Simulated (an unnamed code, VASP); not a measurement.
# SnSe2 in two plane-wave programs

One calculation is typed for both programs; each brings its own data sets. How far apart do they land? The cell is generated by rule, not measured, and may not be a known phase. The cell is taken from a series of runs on this material, whose earlier steps may have relaxed, scaled, displaced or heated it; both programs get it as it stands.

Main program and level: unnamed code; plane waves, with VASP 6.6.1 beside it; r2SCAN.

The structure was built from a prototype and need not be the compound's stable phase.

## 1. Starting point

It takes space group Pmn2_1 (No. 31, orthorhombic). The conventional cell has a = 3.970 Å, b = 6.484 Å, c = 6.484 Å, α = 90.00°, β = 90.00°, γ = 90.00°. Sn has 6 Se at 2.64 to 2.99 Å nearest. Se has 3 Sn at 2.64 to 2.99 Å nearest. Nearest to Se lie 3 Sn at 2.67 to 2.74 Å. Farther neighbours and most contacts between anions are not listed.

## 2. VASP: single point, r2SCAN

With cell and atoms fixed, the geometry can't cause a difference; cores, projectors, grids and the points listed under the comparison can.

Lines of VASP's logs that name or quote its potential files are left out.

Contents of INCAR:

```
SYSTEM = SnSe2
PREC = Accurate
ENCUT = 550
EDIFF = 1E-06
NELM = 120
ISMEAR = 1
SIGMA = 0.2
LREAL = .FALSE.
ALGO = Normal
METAGGA = R2SCAN
LASPH = .TRUE.
NBANDS = 32
LORBIT = 11
LWAVE = .FALSE.
LCHARG = .FALSE.
ISIF = 2
GGA_COMPAT = .FALSE.
LMIXTAU = .TRUE.
KPAR = 2
```

Contents of POSCAR:

```
SnSe2
1.0
    6.4844249796      0.0000000000      0.0000000000
    0.0000000000      6.4844249796      0.0000000000
    0.0000000000      0.0000000000      3.9702852424
Sn Se
2 4
Direct
    0.9707376410      0.9896882880      0.0000000000
    0.4707376410      0.5103117120      0.5000000000
    0.3289467817      0.2811199778      0.0000000000
    0.7150406901      0.6672138863      0.0000000000
    0.8289467817      0.2188800222      0.5000000000
    0.2150406901      0.8327861137      0.5000000000
```

Contents of KPOINTS:

```
Automatic mesh
0
Gamma
6 6 12
0 0 0
```

The projector-augmented-wave data sets are Sn_d and Se (PBE family, release 64).

Command:

```sh
mpirun -np 2 vasp_std
```

Numbers of over 12 decimals in the logs are rounded to 6 here.

What it wrote:

```text
[banner, memory and clock lines left out]
running    2 mpi-ranks, on    1 nodes
 distrk:  each k-point on    1 cores,    2 groups
 distr:  one band on    1 cores,    1 groups

 POSCAR found type information on POSCAR SnSe
 POSCAR found :  2 types and       6 ions
|                                                                             |
|               ----> ADVICE to this user running VASP <----                  |
|                                                                             |
|     You enforced a specific xc type in the INCAR file but a different       |
|     [... a line on the potential file left out ...]
|     I HOPE YOU KNOW WHAT YOU ARE DOING!                                     |
|                                                                             |

 LDA part: xc-table for (None), standard interpolation
 POSCAR, INCAR and KPOINTS ok, starting setup
 FFT: planning ... GRIDC
 FFT: planning ... GRID_SOFT
 FFT: planning ... GRID
 WAVECAR not read
 entering main loop
       N       E                     dE             d eps       ncg     rms          rms(c)
DAV:   1     0.429744880609E+03    0.42974E+03   -0.24528E+04  7280   0.199E+03
DAV:   2    -0.375152333314E+02   -0.46726E+03   -0.45509E+03  7280   0.516E+02
DAV:   3    -0.113542385076E+03   -0.76027E+02   -0.74268E+02  8768   0.179E+02
DAV:   4    -0.117361285883E+03   -0.38189E+01   -0.37943E+01  8528   0.433E+01
DAV:   5    -0.117468777844E+03   -0.10749E+00   -0.10744E+00 10752   0.756E+00    0.782E+00
DAV:   6    -0.112228223991E+03    0.52406E+01   -0.35522E+00 10000   0.231E+01    0.531E+00
DAV:   7    -0.106312016576E+03    0.59162E+01   -0.17917E+00  8416   0.706E+00    0.180E+00
DAV:   8    -0.107975266770E+03   -0.16633E+01   -0.13656E+00  8128   0.719E+00    0.105E+00
DAV:   9    -0.107993195440E+03   -0.17929E-01   -0.23085E-01  7952   0.298E+00    0.636E-01
DAV:  10    -0.108021194150E+03   -0.27999E-01   -0.31613E-02  8600   0.137E+00    0.339E-01
DAV:  11    -0.108109378204E+03   -0.88184E-01   -0.15315E-01  7448   0.272E+00    0.192E-01
DAV:  12    -0.108116171220E+03   -0.67930E-02   -0.99307E-03  8768   0.613E-01    0.200E-01
DAV:  13    -0.108119237968E+03   -0.30667E-02   -0.55946E-04  8176   0.184E-01    0.142E-01
DAV:  14    -0.108126093803E+03   -0.68558E-02   -0.40041E-03  7624   0.520E-01    0.887E-02
DAV:  15    -0.108127131241E+03   -0.10374E-02   -0.30277E-03  8240   0.416E-01    0.124E-01
DAV:  16    -0.108126950851E+03    0.18039E-03   -0.20107E-04  8464   0.119E-01    0.934E-02
DAV:  17    -0.108127233967E+03   -0.28312E-03   -0.44865E-04  8224   0.163E-01    0.421E-03
DAV:  18    -0.108127308209E+03   -0.74241E-04   -0.56146E-05  8208   0.462E-02    0.112E-02
DAV:  19    -0.108127318301E+03   -0.10093E-04   -0.59619E-06  7088   0.206E-02    0.109E-02
DAV:  20    -0.108127318719E+03   -0.41716E-06   -0.32228E-06  6512   0.130E-02
   1 F= -.10812732E+03 E0= -.10812802E+03  d E =0.209036E-02
```

Hardware: 2 MPI ranks of Intel Xeon 6975P-C (Granite Rapids), shared host.

OUTCAR, selected parts (step 2):

```text
ion  position               nearest neighbor table
   1  0.971  0.990  0.000-   5 2.64   5 2.64   4 2.67   6 2.74   6 2.74   3 2.99
   2  0.471  0.510  0.500-   3 2.64   3 2.64   6 2.67   4 2.74   4 2.74   5 2.99
   3  0.329  0.281  0.000-   2 2.64   2 2.64   1 2.99
   4  0.715  0.667  0.000-   1 2.67   2 2.74   2 2.74
   5  0.829  0.219  0.500-   1 2.64   1 2.64   2 2.99
   6  0.215  0.833  0.500-   2 2.67   1 2.74   1 2.74

  LATTYP: Found a simple tetragonal cell.
 ALAT       =     6.4844249796
 C/A-ratio  =     0.6122802338

 Subroutine GETGRP returns: Found  4 space group operations
 (whereof  2 operations were pure point group operations)

The static configuration has the point symmetry C_1h.
 The point group associated with its full space group is C_2v.

 Found    112 irreducible k-points:

   k-points           NKPTS =    112   k-points in BZ     NKDIM =    112   number of bands    NBANDS=     32

   dimension x,y,z NGX =    50 NGY =   50 NGZ =   30
   dimension x,y,z NGXF=   100 NGYF=  100 NGZF=   60

   ENCUT  =  550.0 eV  40.42 Ry    6.36 a.u.  12.40 12.40  7.59*2*pi/ulx,y,z

   NELECT =      52.0000    total number of electrons

 k-points in reciprocal lattice and weights: Automatic mesh
   0.00000000  0.00000000  0.00000000       0.002
   0.16666667  0.00000000  0.00000000       0.005
   0.00000000  0.16666667  0.00000000       0.005
   0.33333333  0.00000000  0.00000000       0.005
   0.00000000  0.33333333  0.00000000       0.005
   0.50000000  0.00000000  0.00000000       0.002
   0.00000000  0.50000000  0.00000000       0.002
   0.16666667  0.16666667  0.00000000       0.009
   0.33333333  0.16666667  0.00000000       0.009
[...]
-0.33333333  0.50000000  0.50000000       0.005
   0.50000000  0.50000000  0.50000000       0.002

 average (electrostatic) potential at core
       1-109.3924       2-109.3924       3 -58.5486       4 -58.6869       5 -58.5486
       6 -58.6869

 E-fermi :   3.6063

 k-point     1 :       0.0000    0.0000    0.0000
  band No.  band energies     occupation
    ...
     22       2.4408      2.00000
     23       2.4779      2.00000
     24       2.5504      2.00000
     25       3.0395      2.00046
     26       3.1939      2.01302
     27       3.8034     -0.04707
     28       5.1018     -0.00000
     29       6.5699     -0.00000
     30       6.6257     -0.00000
     31       7.4098     -0.00000
    ...

 k-point     2 :       0.1667    0.0000    0.0000
  band No.  band energies     occupation
    ...
     23       2.5327      2.00000
     24       2.5695      2.00000
     25       3.0379      2.00044
     26       3.3790      2.06823
     27       3.6619      0.54912
     28       5.0753     -0.00000
     29       6.6511     -0.00000
     30       6.6954     -0.00000
     31       7.5260     -0.00000
     32       8.6880      0.00000

 k-point     3 :       0.0000    0.1667    0.0000
  band No.  band energies     occupation
    ...
     23       2.4213      2.00000
     24       2.6490      2.00000
     25       2.9919      2.00012
     26       3.3971      2.05853
     27       3.6662      0.51747
     28       5.1424     -0.00000
     29       6.4391     -0.00000
     30       6.8908     -0.00000
     31       7.5187     -0.00000
     32       8.5049      0.00000

  Total       -0.1345515     -0.2493754     -0.6948405      0.0000000      0.0000000      0.0000000
  in kB       -1.2913214     -2.3933133     -6.6685441      0.0000000      0.0000000      0.0000000
  external PRESSURE =      -3.4510596 kB  Pullay stress =       0.0000000 kB

  energy-cutoff  :      550.00
  volume of cell :      166.94
      direct lattice vectors                 reciprocal lattice vectors
     6.484424980  0.000000000  0.000000000     0.154215679  0.000000000  0.000000000
     0.000000000  6.484424980  0.000000000     0.000000000  0.154215679  0.000000000
     0.000000000  0.000000000  3.970285242     0.000000000  0.000000000  0.251871072

 POSITION                                       TOTAL-FORCE (eV/Angst)
 -----------------------------------------------------------------------------------
      6.29468      6.41756      0.00000        -0.136605      0.070098      0.000000
      3.05246      3.30908      1.98514        -0.136605     -0.070098      0.000000
      2.13303      1.82290      0.00000         0.184493      0.086231      0.000000
      4.63663      4.32650      0.00000        -0.047887     -0.226022      0.000000
      5.37524      1.41931      1.98514         0.184493     -0.086231      0.000000
      1.39442      5.40014      1.98514        -0.047887      0.226022      0.000000
 -----------------------------------------------------------------------------------
    total drift:                                0.002090      0.000000      0.000002

  FREE ENERGIE OF THE ION-ELECTRON SYSTEM (eV)
  ---------------------------------------------------
  free  energy   TOTEN  =      -108.1273187186 eV

  energy  without entropy=     -108.1294090795  energy(sigma->0) =     -108.12801551

 total charge
# of ion       s       p       d       tot
------------------------------------------
    1        1.059   0.987  10.081  12.128
    2        1.059   0.987  10.081  12.128
    3        1.479   2.348   0.025   3.852
    4        1.473   2.368   0.023   3.863
    5        1.479   2.348   0.025   3.852
    6        1.473   2.368   0.023   3.863
--------------------------------------------------
tot          8.022  11.406  20.257  39.685

[... 3 further parts left out ...]
```

The run ends at a pressure of -0.35 GPa, with forces up to 0.23 eV/Å.

## 3. The unnamed code: single point, r2SCAN

The unnamed code runs on its default PAW (the set named soft_2) files.

The same cell, functional, mesh and smearing now go to the unnamed code, which takes its cutoff from its data sets.

Contents of input.yaml:

```yaml
crystal:
  lattice:
    - [6.4844249796, 0.0, 0.0]
    - [0.0, 6.4844249796, 0.0]
    - [0.0, 0.0, 3.9702852424]
  atoms:
    - { symbol: Sn, position: [-0.029262359, -0.010311712, 0.0] }
    - { symbol: Sn, position: [0.470737641, 0.510311712, 0.5] }
    - { symbol: Se, position: [0.3289467817, 0.2811199778, 0.0] }
    - { symbol: Se, position: [0.7150406901, 0.6672138863, 0.0] }
    - { symbol: Se, position: [0.8289467817, 0.2188800222, 0.5] }
    - { symbol: Se, position: [0.2150406901, 0.8327861137, 0.5] }
kpoints:
  mp_grid: { grid: [6, 6, 12] }
hamiltonian:
  xc: r2scan
scf:
  occupations: { method: methfessel_paxton, width: 0.2 }
output:
  forces: true
  stress: true
  eigenvalues: true
```

Command:

```sh
dft run input.yaml --threads 8 --pin off --max-ram 14336MiB --backend cpu --events-out ev --progress --plain --runs-dir out
```

What it wrote:

```text
Engine: dft, aarch64-unknown-linux-gnu
Pseudopotentials: kind: paw
Pseudopotential: Sn, paw, valence charge 14, recommended cutoff 500 eV (meta_gga), Sn.paw
Pseudopotential: Se, paw, valence charge 16, recommended cutoff 500 eV (meta_gga), Se.paw
Functional definition: r2SCAN
  parameter k0 = 0.174
  parameter k1 = 0.065
  parameter a1 = 4.9479
  exchange = r2scan_x(k0 = k0, k1 = k1, a1 = a1)
  correlation = r2scan_c
Crystal: 6 atoms, lattice volume = 166.942 Å³
Basis set: ecut = 500 eV, 4235 PW (Γ), exchange–correlation on 192×192×120 points (64 copies of the dense FFT grid, shifted against one another)
Bands: 56, of which v1, the nominal top of the filled ones, is band 46 counted from 1 (45 counted from 0)
Symmetry: 4 space group operations
Space group: Pmn21 (ITA 31), of the structure as read, at distance tolerance 5.5e-5 Å
k-points: 112 of 432 (time reversal used)
Non-local potential: Sn, projectors of the file, l = 0: 2, l = 1: 2, l = 2: 2, l = 3: 2
Non-local potential: Se, projectors of the file, l = 0: 2, l = 1: 2, l = 2: 3, l = 3: 1
PAW form: soft (Blöchl's): semilocal exchange-correlation on the pseudo side does not see the compensation charge
PAW frozen core: Sn, regenerated for the run's functional (the file was generated under x = pbe(κ = 0.804, μ = 0.219515), c = pbe(β = 0.066725))
PAW frozen core: Se, regenerated for the run's functional (the file was generated under x = pbe(κ = 0.804, μ = 0.219515), c = pbe(β = 0.066725))
PAW one-centre angular grid: Sn, 590 points (default); XC on 249 of its mesh's 2787 points in the sphere
PAW one-centre angular grid: Se, 590 points (default); XC on 160 Gauss nodes
Initial density: superposition of atomic densities (neutral atoms: chi_scale 0, normalization atom), corrected by the library's trained network
Initial wavefunctions: pseudopotential atomic-orbital guess
Functional: x = r2scan, c = r2scan; τ floored in thin density (d = 2e-4 eV/Å³)
SCF iter   1: F=—  HF=-33991.192966 eV  |F-HF|=—  |Δ(HF+E_count)|=         —  Δρ=7.18e-3  dr2=1.33e-1  dr2_τ=1.47e-2  ethr=1.77e-3  ⟨swp⟩=7.2  Hψ=24583  notcnv=0
preconditioner: auto → Kerker (q_TF=auto, 2.470 Å⁻¹)  [metal: Δε(μ)=0.040 eV  Ē_g=10.394 eV  σ=0.200 eV  W_gap=0.17  n_scr=38 (ndim 8)  ℏωp=16.3 eV  f_vac=0.102  D(μ)=0.64/eV (n_scr^D=0)]
SCF iter   2: F=—  HF=-33991.203101 eV  |F-HF|=—  |Δ(HF+E_count)|=   1.01e-2  S|Δr|=    0.00e0  Δρ=4.16e-3  dr2=5.25e-2  dr2_τ=3.00e-4  ethr=1.44e-4  ⟨swp⟩=2.7  Hψ=12084  notcnv=0  defer=6
SCF iter   3: F=—  HF=-33991.194565 eV  |F-HF|=—  |Δ(HF+E_count)|=   8.54e-3  S|Δr|=    0.00e0  Δρ=1.28e-3  dr2=7.34e-3  dr2_τ=4.15e-5  ethr=5.71e-5  ⟨swp⟩=2.2  Hψ=7835  notcnv=0  defer=6
SCF iter   4: F=—  HF=-33991.193033 eV  |F-HF|=—  |Δ(HF+E_count)|=   1.53e-3  S|Δr|=    0.00e0  Δρ=5.77e-4  dr2=1.22e-3  dr2_τ=8.07e-6  ethr=7.98e-6  ⟨swp⟩=3.0  Hψ=11017  notcnv=0  defer=6
SCF iter   5: F=—  HF=-33991.192992 eV  |F-HF|=—  |Δ(HF+E_count)|=   4.03e-5  S|Δr|=    0.00e0  Δρ=2.15e-4  dr2=2.73e-4  dr2_τ=1.52e-6  ethr=1.33e-6  ⟨swp⟩=2.0  Hψ=7234  notcnv=0  defer=6
SCF iter   6: F=—  HF=-33991.193004 eV  |F-HF|=—  |Δ(HF+E_count)|=   1.16e-5  S|Δr|=    0.00e0  Δρ=1.27e-4  dr2=3.89e-5  dr2_τ=8.40e-7  ethr=2.97e-7  ⟨swp⟩=2.0  Hψ=8819  notcnv=0  defer=6
SCF iter   7: F=—  HF=-33991.193032 eV  |F-HF|=—  |Δ(HF+E_count)|=   2.83e-5  S|Δr|=    0.00e0  Δρ=5.34e-5  dr2=6.48e-6  dr2_τ=7.75e-8  ethr=4.23e-8  ⟨swp⟩=2.0  Hψ=8824  notcnv=0  defer=16
SCF iter   8: F=—  HF=-33991.193036 eV  |F-HF|=—  |Δ(HF+E_count)|=   3.34e-6  S|Δr|=    0.00e0  Δρ=1.48e-5  dr2=5.39e-7  dr2_τ=2.32e-8  ethr=7.04e-9  ⟨swp⟩=2.0  Hψ=10427  notcnv=0  defer=16
SCF iter   9: F=—  HF=-33991.193035 eV  |F-HF|=—  |Δ(HF+E_count)|=   2.45e-7  S|Δr|=    0.00e0  Δρ=8.38e-6  dr2=1.64e-7  dr2_τ=3.39e-9  ethr=1.09e-10  ⟨swp⟩=11.0  Hψ=29821  notcnv=0
SCF iter  10: F=-33991.193035 eV  HF=-33991.193035 eV  |F-HF|=7.80e-9  |Δ(HF+E_count)|=   9.74e-8  S|Δr|=    0.00e0  Δρ=2.56e-6  dr2=2.08e-8  dr2_τ=1.98e-10  ethr=1.09e-10  ⟨swp⟩=5.0  Hψ=21772  notcnv=0
SCF 1 converged in 10 iterations: F = -33991.193035 eV  dr2 = 2.08e-8
  greatest PAW one-centre occupation: 1.000 electrons in one spin orbital (limit 2), on the Se atom at site 2 (counted from 0), in its partial waves of l = 2
SCF converged after 10 iterations
Stability not checked: this state was not tested for a lower state beside it, because cold or Methfessel-Paxton smearing, or corrected tetrahedra, fill the levels in a way that the test cannot read (fill_not_monotonic; see scf.lower_state_search)
Free energy (F): -33991.193035 eV
Harris-Foulkes:  -33991.193035 eV  (|F-HF|=7.80e-9)
Internal energy: -33991.195109 eV  (E = F + TS)
E sigma→0 (E₀):  -33991.193554 eV
Entropy (-TS):   0.002074 eV (0.346 meV/atom)
Fermi energy:    7.256864 eV
Step filling:    the computed levels leave a gap of 0.0254 eV = 0.1 smearing widths at the electron count; against every level under it full and every level over it empty, smearing changes F+E_penalty+E_count by +1.000 meV and its σ→0 estimate by +0.482 meV
--- Per-component energies (eV) ---
  E_band       = -1889.639546
  E_kinetic    = 846.174101
  E_local      = -12393.619766  (includes V_loc(G=0)·N_el)
  E_nonlocal   = -2444.565615
  E_hartree    = 6304.572258
  E_xc         = -1138.263597
  E_vxc        = -626.112217  (∫ρ·V_xc dr)
  E_paw        = -16027.599269  (= ΣΔE_a)
  E_vpaw       = 85.909824  (= ΣTr[D̂ρ^β])
  E_aug_tail   = -0.000839  (compensation charges beyond the density's cutoff)
  E_vtau       = 33.435159  (kinetic-family band-sum trace: ∫τ·v_τ [+ j·A + Jᵃ·Aᵃ] dr)
  E_ewald      = -9132.303942
  E_core_change = -5.588441  (= ΣΔE_core)
  E_smearing   = 0.002074  (= −TS)
  E_closure    = 0.000000  (closes the sum)
  Σ components = -33991.193035   (vs F -33991.193035, Δ=0.00e0)
--- Forces (eV/Å), atoms counted from 1 ---
  atom   1  Sn    -0.13954086     0.06949147     0.00000000
  atom   2  Sn    -0.13954086    -0.06949147     0.00000000
  atom   3  Se     0.18805164     0.09085074     0.00000000
  atom   4  Se    -0.04851136    -0.22593253     0.00000000
  atom   5  Se     0.18805164    -0.09085074     0.00000000
  atom   6  Se    -0.04851136     0.22593253     0.00000000
  max |Σ_I F_I| component: 1.14e-6 eV/Å
--- Stress (GPa, compression-positive) ---
       -0.124544       0.000000       0.000000
        0.000000      -0.245462       0.000000
        0.000000       0.000000      -0.700725
  P = ⅓ Tr σ = -0.3569 GPa (-3.569 kbar)
--- Band table (eV; the first three rows and the last of 112) ---
  k-point 0: bands = [... 42 lower, 6.1329, 6.2043, 6.6899, 6.8451, 7.4523, 8.7530, 10.2219, 10.2801, ... 6 higher]
  k-point 1: bands = [... 42 lower, 5.8005, 6.7608, 6.8252, 6.9583, 7.4124, 9.0173, 10.5544, 10.6261, ... 6 higher]
  k-point 2: bands = [... 42 lower, 5.0706, 6.7031, 6.8681, 7.2621, 7.5775, 9.5345, 10.8198, 11.3274, ... 6 higher]
  k-point 111: bands = [... 42 lower, 6.1469, 6.1469, 6.3981, 6.3981, 7.6832, 7.6832, 11.5653, 11.5653, ... 6 higher]
```

Run time: 24 s. Hardware: 8 threads of Arm Neoverse V2, shared host; peak memory 1.5 GiB.

The run ends at a pressure of -0.36 GPa, with forces up to 0.23 eV/Å.

## 4. Differences

Known differences besides the potentials themselves: VASP keeps PBE cores, the unnamed code makes them for the functional; the data sets hold 92 valence electrons in the unnamed code (on its default PAW (the set named soft_2) files) and 52 in VASP; the cutoff is 500 eV in the unnamed code and 550 eV in VASP. Total energies have different zeros and are not compared.

Both answers:

```csv
quantity,unnamed code,VASP,difference
pressure (GPa),-0.36,-0.35,-0.01
```

Forces (eV/Å; atoms numbered as in POSCAR):

| atom | unnamed code x, y, z | VASP x, y, z |
| --- | --- | --- |
| Sn1 | -0.140, 0.069, 0.000 | -0.137, 0.070, 0.000 |
| Sn2 | -0.140, -0.069, 0.000 | -0.137, -0.070, 0.000 |
| Se3 | 0.188, 0.091, 0.000 | 0.184, 0.086, 0.000 |
| Se4 | -0.049, -0.226, 0.000 | -0.048, -0.226, 0.000 |
| Se5 | 0.188, -0.091, 0.000 | 0.184, -0.086, 0.000 |
| Se6 | -0.049, 0.226, 0.000 | -0.048, 0.226, 0.000 |

The forces differ by 2.2 meV/Å r.m.s., which is 1.9 % of the r.m.s. force of 0.115 eV/Å (both taken over all components).

## 5. Outcome

| Item | Value |
| --- | --- |
| r.m.s. force difference (single point, r2SCAN) | 2.2 meV/Å |

In words: The r.m.s. force difference is 2.2 meV/Å (single point, r2SCAN), within the 12 meV/Å picked in this series as the mark of a large difference. The data sets hold unlike numbers of valence electrons (92 in the unnamed code and 52 in VASP), so part of the differences may come from the potentials. How closely two codes agree says nothing of how well the functional describes the real material.

[Lines on the potential files, build, host, timing and source positions are cut from VASP's logs without a mark.]

[Logs are printed without paths, hosts, clocks, repeated set-up lines and the standing remarks that a program may print on its own settings, such as how far it seeks lower states.]

[Hosts, paths, dates, database ids (printed as entryN), source tags and the programs' standing remarks are cut or masked in the printed files.]

[VASP runs that did not converge can be left out without a line of their own.]
